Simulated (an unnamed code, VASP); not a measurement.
# SiC (SiC strained to the junction's net): VASP beside the unnamed code

One calculation is typed for both programs; each brings its own data sets. How far apart do they land? The cell is generated by rule, not measured, and may not be a known phase. The structure shown is the end of the unnamed-code relaxation below.

Method: plane waves, with VASP 6.6.1 beside it; PBE, in the unnamed code.

**1. The starting structure**

Symmetry: F-43m, No. 216, cubic system. The conventional cell has a = 4.374 Å, b = 4.374 Å, c = 4.374 Å, α = 90.00°, β = 90.00°, γ = 90.00°. Nearest to Si lie 4 C at 1.89 to 1.90 Å. C has 4 Si at 1.89 to 1.90 Å nearest. Farther neighbours are not listed. That group holds within 0.01 Å; judged at 0.001 Å it is R3m (No. 160).

Coordinates:

```cif
data_structure
_symmetry_space_group_name_H-M 'P 1'
_symmetry_Int_Tables_number 1
_cell_length_a 3.0900
_cell_length_b 3.0900
_cell_length_c 7.5889
_cell_angle_alpha 90.000
_cell_angle_beta 90.000
_cell_angle_gamma 120.000
_cell_volume 62.75
loop_
_atom_site_label
_atom_site_type_symbol
_atom_site_fract_x
_atom_site_fract_y
_atom_site_fract_z
_atom_site_occupancy
Si1 Si 0.00000 0.00000 0.00005 1
Si2 Si 0.33333 0.66667 0.33338 1
Si3 Si 0.66667 0.33333 0.66672 1
C4 C 0.00000 0.00000 0.24995 1
C5 C 0.33333 0.66667 0.58328 1
C6 C 0.66667 0.33333 0.91662 1
```

**2. The unnamed code: relaxation, PBE**

The unnamed code runs on its PAW soft_1 files.

This run makes the geometry at which the two programs are then compared.

Contents of input.yaml:

```yaml
crystal:
  lattice:
    - [3.09, 0.0, 0.0]
    - [-1.545, 2.6760184977, 0.0]
    - [0.0, 0.0, 7.5986039995]
  atoms:
    - { symbol: Si, position: [0.0, 0.0, 0.0] }
    - { symbol: C, position: [0.0, 0.0, 0.25] }
    - { symbol: Si, position: [0.3333333333, 0.6666666667, 0.3333333333] }
    - { symbol: C, position: [0.3333333333, 0.6666666667, 0.5833333333] }
    - { symbol: Si, position: [0.6666666667, 0.3333333333, 0.6666666667] }
    - { symbol: C, position: [0.6666666667, 0.3333333333, 0.9166666667] }
kpoints:
  mp_grid: { grid: [12, 12, 4] }
scf:
  occupations: { method: fermi_dirac, width: 0.1 }
  max_iter: 150
hamiltonian:
  xc: pbe
  pseudopotentials: { kind: paw, paw: { folder: soft_1 } }
relax:
  f_tol: 0.01
  max_steps: 40
  cell: { fix: [a, b, angles] }
```

Command:

```console
dft run input.yaml --threads 4 --pin off --max-ram 10240MiB --backend cpu --events-out ev --progress --plain --runs-dir out
```

Numbers of over 12 decimals in the logs are rounded to 6 here.

What it wrote:

```text
Engine: dft, aarch64-unknown-linux-gnu
Pseudopotentials: kind: paw
Pseudopotential: Si, paw, valence charge 4, recommended cutoff 420 eV (normal), soft_1/Si.paw
Pseudopotential: C, paw, valence charge 4, recommended cutoff 420 eV (normal), soft_1/C.paw
Functional definition: PBE
  parameter kappa = 0.804
  parameter beta = 0.066725
  exchange = pbe_x(kappa = kappa, mu = beta*pi^2/3)
  correlation = pbe_c(beta = beta)
Crystal: 6 atoms, lattice volume = 62.832 Å³
Basis set: ecut = 420 eV, 1225 PW (Γ), exchange–correlation on 48×48×108 points (8 copies of the dense FFT grid, shifted against one another)
Bands: 18, of which v1, the nominal top of the filled ones, is band 12 counted from 1 (11 counted from 0)
Symmetry: 18 space group operations
Space group: R3m (ITA 160), of the structure as read, at distance tolerance 4.0e-5 Å
k-points: 69 of 576 (time reversal used)
Non-local potential: Si, projectors of the file, l = 0: 2, l = 1: 2, l = 2: 1
Non-local potential: C, projectors of the file, l = 0: 2, l = 1: 2, l = 2: 1
PAW form: soft (Blöchl's): semilocal exchange-correlation on the pseudo side does not see the compensation charge
PAW one-centre angular grid: Si, 110 points (default); XC on 64 Gauss nodes
PAW one-centre angular grid: C, 110 points (default); XC on 64 Gauss nodes
Initial density: superposition of atomic densities (chi_scale 0.1, normalization cell, long waves kept (reshape's long-wave potential 0.00 eV rms))
Initial wavefunctions: pseudopotential atomic-orbital guess
Functional: x = pbe(κ = 0.804, μ = 0.219515), c = pbe(β = 0.066725)
SCF iter   1: F=—  HF=-2665.879087 eV  |F-HF|=—  |Δ(HF+E_count)|=         —  Δρ=1.36e-1  dr2=1.43e1  ethr=3.10e-3  ⟨swp⟩=6.0  Hψ=7396  notcnv=0
preconditioner: auto → none  [insulator: Δε(μ)=3.252 eV  Ē_g=12.679 eV  σ=0.100 eV  W_gap=1.00  n_scr=4 (ndim 8)  ℏωp=22.9 eV  f_vac=0.000  D(μ)=0.00/eV (n_scr^D=0)  ε∞_Penn≈4.3]
SCF iter   2: F=—  HF=-2661.564669 eV  |F-HF|=—  |Δ(HF+E_count)|=    4.31e0  Δρ=3.42e-2  dr2=5.22e-1  ethr=3.10e-3  ⟨swp⟩=3.6  Hψ=3327  notcnv=0  defer=102
SCF iter   3: F=—  HF=-2661.487035 eV  |F-HF|=—  |Δ(HF+E_count)|=   7.76e-2  Δρ=1.23e-2  dr2=5.04e-2  ethr=2.18e-3  ⟨swp⟩=2.5  Hψ=1979  notcnv=0  defer=102
SCF iter   4: F=—  HF=-2661.487356 eV  |F-HF|=—  |Δ(HF+E_count)|=   3.21e-4  Δρ=4.78e-4  dr2=7.59e-5  ethr=2.10e-4  ⟨swp⟩=1.4  Hψ=1234  notcnv=0  defer=102
SCF iter   5: F=—  HF=-2661.487476 eV  |F-HF|=—  |Δ(HF+E_count)|=   1.20e-4  Δρ=8.19e-5  dr2=1.78e-6  ethr=3.16e-7  ⟨swp⟩=2.1  Hψ=2072  notcnv=0  defer=102
SCF iter   6: F=-2661.487477 eV  HF=-2661.487477 eV  |F-HF|=1.22e-8  |Δ(HF+E_count)|=   3.86e-7  Δρ=8.74e-6  dr2=2.10e-8  ethr=4.17e-10  ⟨swp⟩=5.2  Hψ=4637  notcnv=0
SCF 1 converged in 6 iterations: F = -2661.487477 eV  dr2 = 2.10e-8
  greatest PAW one-centre occupation: 0.646 electrons in one spin orbital (limit 2), on the C atom at site 5 (counted from 0), in its partial waves of l = 0
relax step   1: F+E_penalty+E_count = -2661.48747689 eV  Δ(F+E_penalty+E_count) = +0.000e0 eV  max|allowed force component| = 3.410e-2 eV/Å  Δτ_max = 0.0000 Å  P = +0.605 GPa  Ω = 62.832 Å³  fix = [a, b, alpha, beta, gamma]  reactions: a +1.294, b +1.294 GPa  (6 SCF iters, dr2 threshold 1.00e-7 eV, accepted)
[...]
relax step   2: F+E_penalty+E_count = -2661.48769417 eV  Δ(F+E_penalty+E_count) = -2.173e-4 eV  max|allowed force component| = 2.843e-2 eV/Å  Δτ_max = 0.0000 Å  P = +0.784 GPa  Ω = 62.780 Å³  energy of the carried Pulay correction = +4.657e-5 eV  fix = [a, b, alpha, beta, gamma]  reactions: a +1.330, b +1.330 GPa  (6 SCF iters, dr2 threshold 6.00e-7 eV, accepted)
[...]
relax step   3: F+E_penalty+E_count = -2661.48779176 eV  Δ(F+E_penalty+E_count) = -9.759e-5 eV  max|allowed force component| = 9.669e-3 eV/Å  Δτ_max = 0.0004 Å  P = +0.879 GPa  Ω = 62.752 Å³  energy of the carried Pulay correction = +7.115e-5 eV  fix = [a, b, alpha, beta, gamma]  reactions: a +1.320, b +1.320 GPa  (6 SCF iters, dr2 threshold 2.35e-7 eV, accepted)
[...]
relax step   4: F+E_penalty+E_count = -2661.48772506 eV  Δ(F+E_penalty+E_count) = +6.670e-5 eV  max|allowed force component| = 9.678e-3 eV/Å  Δτ_max = 0.0000 Å  P = +0.877 GPa  Ω = 62.752 Å³  fix = [a, b, alpha, beta, gamma]  reactions: a +1.319, b +1.319 GPa  stress off target by 6.80e-3 GPa on what of the cell is left free  SCF on the basis re-selected at this cell (its energy is not comparable with the rows above)  (8 SCF iters)
basis re-selected at this cell: Δ(F+E_penalty+E_count) = +6.670e-5 eV, ΔP = -0.002 GPa vs the last step (what re-selecting the basis moved, of the pressure what is left beyond the Pulay correction that the steps carried, after the strain that the cell walked since its last selection, with what the two solves' SCF thresholds leave and, on support functions, any second-order correction that the steps lacked; it is no m [...]
SCF converged after 8 iterations
Free energy (F): -2661.487725 eV
Harris-Foulkes:  -2661.487725 eV  (|F-HF|=0.00e0)
Internal energy: -2661.487670 eV  (E = F + TS)
E sigma→0 (E₀):  -2661.487698 eV
Entropy (-TS):   -0.000055 eV (-0.009 meV/atom)
Fermi energy:    10.123389 eV
--- Per-component energies (eV) ---
  E_band       = 83.458822
  E_kinetic    = 398.333979
  E_local      = -288.320180  (includes V_loc(G=0)·N_el)
  E_nonlocal   = 135.150140
  E_hartree    = 95.808743
  E_xc         = -316.417566
  E_vxc        = -325.322051  (∫ρ·V_xc dr)
  E_paw        = -1834.771163  (= ΣΔE_a)
  E_vpaw       = -28.000705  (= ΣTr[D̂ρ^β])
  E_aug_tail   = 0.000155  (compensation charges beyond the density's cutoff)
  E_ewald      = -851.271778
  E_smearing   = -0.000055  (= −TS)
  E_closure    = -0.000000  (closes the sum)
  Σ components = -2661.487725   (vs F -2661.487725, Δ=0.00e0)
--- Forces (eV/Å), atoms counted from 1 ---
  atom   1  Si    -0.00000000     0.00000000     0.00967845
  atom   2  C      0.00000000    -0.00000000    -0.00967727
  atom   3  Si    -0.00000000     0.00000000     0.00967845
  atom   4  C      0.00000000    -0.00000000    -0.00967727
  atom   5  Si    -0.00000000     0.00000000     0.00967845
  atom   6  C      0.00000000    -0.00000000    -0.00967727
  max |Σ_I F_I| component: 3.53e-6 eV/Å
--- Stress (GPa, compression-positive) ---
        1.318865       0.000000      -0.000000
        0.000000       1.318865      -0.000000
       -0.000000      -0.000000      -0.006797
  P = ⅓ Tr σ = 0.8770 GPa (8.770 kbar)
--- Relaxed structure (3 steps of the walk, 3 accepted, 1 SCFs on fresh bases) ---
  F+E_penalty+E_count = -2661.48772506 eV   max|allowed force component| = 9.678e-3 eV/Å   (the final SCF, on the basis selected at the relaxed cell)
  cell:  # Å, volume = 62.7519 Å³
    - [3.090000, 0, 0]
    - [-1.545000, 2.676018, 0]
    - [0, 0, 7.588904]
  atoms:
    - { symbol: Si, position: [0, 0, 4.858719526771375e-5] }
    - { symbol: C, position: [0, 0, 0.249951] }
    - { symbol: Si, position: [0.333333, 0.666667, 0.333382] }
    - { symbol: C, position: [0.333333, 0.666667, 0.583285] }
    - { symbol: Si, position: [0.666667, 0.333333, 0.666715] }
    - { symbol: C, position: [0.666667, 0.333333, 0.916618] }
```

It took 15 s on 4 threads of Arm Neoverse N1, shared host; peak memory 0.42 GiB.

**3. VASP: single point, PBE**

The same cell, functional, mesh and smearing now go to VASP, with its own data sets.

Lines of VASP's logs that name or quote its potential files are left out.

Contents of INCAR:

```
SYSTEM = SiC
PREC = Accurate
ENCUT = 600
EDIFF = 1E-06
NELM = 120
ISMEAR = -1
SIGMA = 0.1
LREAL = .FALSE.
ALGO = Normal
GGA = PE
NBANDS = 18
LORBIT = 11
LWAVE = .FALSE.
LCHARG = .FALSE.
ISIF = 2
LASPH = .TRUE.
GGA_COMPAT = .FALSE.
EFERMI = MIDGAP
KPAR = 2
```

Contents of POSCAR:

```
SiC
1.0
    3.0900000000      0.0000000000      0.0000000000
   -1.5450000000      2.6760184977      0.0000000000
    0.0000000000      0.0000000000      7.5889044624
Si C
3 3
Direct
    0.0000000000      0.0000000000      0.0000485872
    0.3333333333      0.6666666667      0.3333819205
    0.6666666667      0.3333333333      0.6667152539
    0.0000000000      0.0000000000      0.2499514128
    0.3333333333      0.6666666667      0.5832847461
    0.6666666667      0.3333333333      0.9166180795
```

Contents of KPOINTS:

```
Automatic mesh
0
Gamma
12 12 4
0 0 0
```

PAW data sets: Si and C (PBE family, release 64).

Command:

```console
mpirun -np 2 vasp_std
```

What it wrote:

```text
[banner, memory and clock lines left out]
running    2 mpi-ranks, on    1 nodes
 distrk:  each k-point on    1 cores,    2 groups
 distr:  one band on    1 cores,    1 groups

 POSCAR found type information on POSCAR SiC
 POSCAR found :  2 types and       6 ions
 LDA part: xc-table for (Slater+PW92), standard interpolation
 POSCAR, INCAR and KPOINTS ok, starting setup
 FFT: planning ... GRIDC
 FFT: planning ... GRID_SOFT
 FFT: planning ... GRID
 WAVECAR not read
 entering main loop
       N       E                     dE             d eps       ncg     rms          rms(c)
DAV:   1     0.667394440283E+02    0.66739E+02   -0.12368E+04  2484   0.133E+03
DAV:   2    -0.453597914258E+02   -0.11210E+03   -0.10790E+03  3160   0.212E+02
DAV:   3    -0.506126446206E+02   -0.52529E+01   -0.52388E+01  3352   0.462E+01
DAV:   4    -0.506580023307E+02   -0.45358E-01   -0.45320E-01  3504   0.486E+00
DAV:   5    -0.506584786105E+02   -0.47628E-03   -0.47614E-03  3378   0.465E-01    0.151E+01
DAV:   6    -0.453316524290E+02    0.53268E+01   -0.17478E+01  3102   0.208E+01    0.669E+00
DAV:   7    -0.452095776526E+02    0.12207E+00   -0.14414E+00  3534   0.638E+00    0.296E+00
DAV:   8    -0.451868008163E+02    0.22777E-01   -0.78278E-02  2874   0.168E+00    0.755E-01
DAV:   9    -0.451854955560E+02    0.13053E-02   -0.11609E-02  3100   0.666E-01    0.145E-01
DAV:  10    -0.451858670687E+02   -0.37151E-03   -0.91291E-04  3224   0.183E-01    0.608E-02
DAV:  11    -0.451858978777E+02   -0.30809E-04   -0.14452E-04  3188   0.801E-02    0.129E-02
DAV:  12    -0.451858997424E+02   -0.18647E-05   -0.51952E-06  3120   0.149E-02    0.369E-03
DAV:  13    -0.451859002086E+02   -0.46615E-06   -0.19716E-07  1800   0.319E-03
   1 F= -.45185900E+02 E0= -.45185872E+02  d E =-.555990E-04
```

From OUTCAR (step 3):

```text
ion  position               nearest neighbor table
   1  0.000  0.000  0.000-   6 1.89   6 1.89   6 1.89   4 1.90   3 3.10   2 3.10   3 3.10   2 3.10
                             3 3.10   2 3.10
   2  0.333  0.667  0.333-   4 1.89   4 1.89   4 1.89   5 1.90   1 3.10   1 3.10   1 3.10   3 3.10
                             3 3.10   3 3.10
   3  0.667  0.333  0.667-   5 1.89   5 1.89   5 1.89   6 1.90   1 3.10   1 3.10   1 3.10   2 3.10
                             2 3.10   2 3.10
   4  0.000  0.000  0.250-   2 1.89   2 1.89   2 1.89   1 1.90
   5  0.333  0.667  0.583-   3 1.89   3 1.89   3 1.89   2 1.90
   6  0.667  0.333  0.917-   1 1.89   1 1.89   1 1.89   3 1.90

  LATTYP: Found a hexagonal cell.
 ALAT       =     3.0900000000
 C/A-ratio  =     2.4559561367

 Subroutine GETGRP returns: Found  6 space group operations
 (whereof  6 operations were pure point group operations)

The static configuration has the point symmetry C_3v.

 Found     69 irreducible k-points:

   k-points           NKPTS =     69   k-points in BZ     NKDIM =     69   number of bands    NBANDS=     18

   dimension x,y,z NGX =    28 NGY =   28 NGZ =   64
   dimension x,y,z NGXF=    56 NGYF=   56 NGZF=  128

   ENCUT  =  600.0 eV  44.10 Ry    6.64 a.u.   6.17  6.17 15.16*2*pi/ulx,y,z

   NELECT =      24.0000    total number of electrons

 k-points in reciprocal lattice and weights: Automatic mesh
   0.00000000  0.00000000  0.00000000       0.002
   0.08333333 -0.00000000  0.00000000       0.010
   0.16666667  0.00000000  0.00000000       0.010
   0.25000000  0.00000000  0.00000000       0.010
   0.33333333  0.00000000  0.00000000       0.010
   0.41666667 -0.00000000  0.00000000       0.010
   0.50000000  0.00000000  0.00000000       0.005
   0.08333333  0.08333333  0.00000000       0.010
   0.16666667  0.08333333  0.00000000       0.021
[...]
0.33333333  0.25000000  0.50000000       0.021
   0.33333333  0.33333333  0.50000000       0.003

 average (electrostatic) potential at core
       1 -80.5234       2 -80.5234       3 -80.5234       4 -44.9399       5 -44.9399
       6 -44.9399

 E-fermi :   8.7620

 k-point     1 :       0.0000    0.0000    0.0000
  band No.  band energies     occupation
    ...
      8       7.1584      2.00000
      9       7.1584      2.00000
     10       7.9709      1.99927
     11       7.9919      1.99910
     12       7.9919      1.99910
     13      13.6111      0.00000
     14      13.6111      0.00000
     15      14.0895      0.00000
     16      15.1823      0.00000
     17      15.2375      0.00000
    ...

 k-point     2 :       0.0833   -0.0000    0.0000
  band No.  band energies     occupation
    ...
      8       6.8713      2.00000
      9       7.2842      2.00000
     10       7.3913      2.00000
     11       7.8341      1.99981
     12       7.9049      1.99962
     13      13.7171      0.00000
     14      14.0077      0.00000
     15      14.3418      0.00000
     16      15.1260      0.00000
     17      15.2273      0.00000
    ...

 k-point     3 :       0.1667    0.0000    0.0000
  band No.  band energies     occupation
    ...
      8       6.0125      2.00000
      9       6.1912      2.00000
     10       7.1220      2.00000
     11       7.4492      2.00000
     12       7.6918      1.99996
     13      12.7858      0.00000
     14      14.1055      0.00000
     15      14.3849      0.00000
     16      15.1532      0.00000
     17      15.7249      0.00000
    ...

  Total        0.4443173      0.4443173     -0.0770644      0.0000000      0.0000000      0.0000000
  in kB       11.3442838     11.3442838     -1.9676030      0.0000000      0.0000000      0.0000000
  external PRESSURE =       6.9069882 kB  Pullay stress =       0.0000000 kB

  energy-cutoff  :      600.00
  volume of cell :       62.75
      direct lattice vectors                 reciprocal lattice vectors
     3.090000000  0.000000000  0.000000000     0.323624595  0.186844747  0.000000000
    -1.545000000  2.676018498  0.000000000     0.000000000  0.373689495  0.000000000
     0.000000000  0.000000000  7.588904462     0.000000000  0.000000000  0.131771325

 POSITION                                       TOTAL-FORCE (eV/Angst)
 -----------------------------------------------------------------------------------
      0.00000      0.00000      0.00037         0.000000      0.000000      0.009609
     -0.00000      1.78401      2.53000        -0.000000     -0.000000      0.009609
      1.54500      0.89201      5.05964        -0.000000     -0.000000      0.009609
      0.00000      0.00000      1.89686         0.000000      0.000000     -0.009609
     -0.00000      1.78401      4.42649         0.000000     -0.000000     -0.009609
      1.54500      0.89201      6.95613         0.000000      0.000000     -0.009609
 -----------------------------------------------------------------------------------
    total drift:                                0.000000     -0.000000     -0.000011

  FREE ENERGIE OF THE ION-ELECTRON SYSTEM (eV)
  ---------------------------------------------------
  free  energy   TOTEN  =       -45.1859002086 eV

  energy  without entropy=      -45.1858446096  energy(sigma->0) =      -45.18587241

 total charge
# of ion       s       p       d       tot
------------------------------------------
    1        0.707   0.964   0.000   1.670
    2        0.707   0.964   0.000   1.670
    3        0.707   0.964   0.000   1.670
    4        0.835   1.699   0.000   2.534
    5        0.835   1.699   0.000   2.534
    6        0.835   1.699   0.000   2.534
--------------------------------------------------
tot          4.624   7.989   0.000  12.613

[... 3 further parts left out ...]
```

The run ends at a pressure of 0.69 GPa, with forces up to 0.0096 eV/Å.

**4. Comparison**

Known differences besides the potentials themselves: the cutoff is 420 eV in the unnamed code and 600 eV in VASP; the unnamed code's pressure holds a Pulay correction, VASP's none. Total energies have different zeros and are not compared.

Both answers:

```tsv
quantity	unnamed code	VASP	difference
pressure (GPa)	0.88	0.69	+0.19
gap on the k mesh (eV)	1.363	1.361	+0.002
```

A gap on the mesh is an upper bound, since the band edges may lie between its points.

**5. What came out**

| Quantity | Value |
| --- | --- |
| difference in gap on the k mesh (single point, PBE) | 0.0023 eV |

The difference in gap on the k mesh is 0.0023 eV (single point, PBE), within the 0.08 eV picked in this series as the mark of a large difference. 1 further pair of this series is not shown here. Such differences can come from data sets, numerical settings and the points named under the comparisons, not from the functional's error against experiment.

[Lines on the potential files, build, host, timing and source positions are cut from VASP's logs without a mark.]

[Logs are printed without paths, hosts, clocks, repeated set-up lines and the standing remarks that a program may print on its own settings, such as how far it seeks lower states.]

[Hosts, paths, dates, database ids (printed as entryN), source tags and the programs' standing remarks are cut or masked in the printed files.]

[VASP runs that did not converge can be left out without a line of their own.]
